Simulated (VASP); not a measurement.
Band gaps of GeSe2 (space group I-42d) from VASP (PAW), without and with spin-orbit coupling. Semilocal levels are at their own relaxed cell, hybrids and mBJ at PBE's; 0.00 means no gap at that level.

The cell of the PBEsol run:

```
CELL_PARAMETERS angstrom
     -2.87288     2.87288     4.82646
      2.87288    -2.87288     4.82646
      2.87288     2.87288    -4.82646
ATOMIC_POSITIONS crystal
  Ge 0.75000 0.25000 0.50000
  Ge 0.00000 0.00000 0.00000
  Se 0.62115 0.62500 0.49615
  Se 0.37500 0.87115 0.99615
  Se 0.12885 0.12500 0.50385
  Se 0.87500 0.37885 0.00385
```

| level | gap without SOC (eV) | gap with SOC (eV) | shift (eV) |
|---|---|---|---|
| PBEsol | 1.28 | (withheld) | (withheld) |

### Question
Complete the blanks.

### Answer

- PBEsol, gap with SOC (eV): 1.23
- PBEsol, shift (eV): -0.05

Only levels that ran to the end are used. Left out are those held back, those with too coarse a band path, GW runs whose mesh misses a band edge, hybrids' fits of cells that aren't cubic and levels without matching references; a question may draw on a part of the rest.

The structure comes from a computed database's GeSe2 entry (I-42d); how it stands against other phases isn't given here. It was relaxed first, which changed the volume by -6 %. Symmetry was kept, so distortions that lower it aren't found.
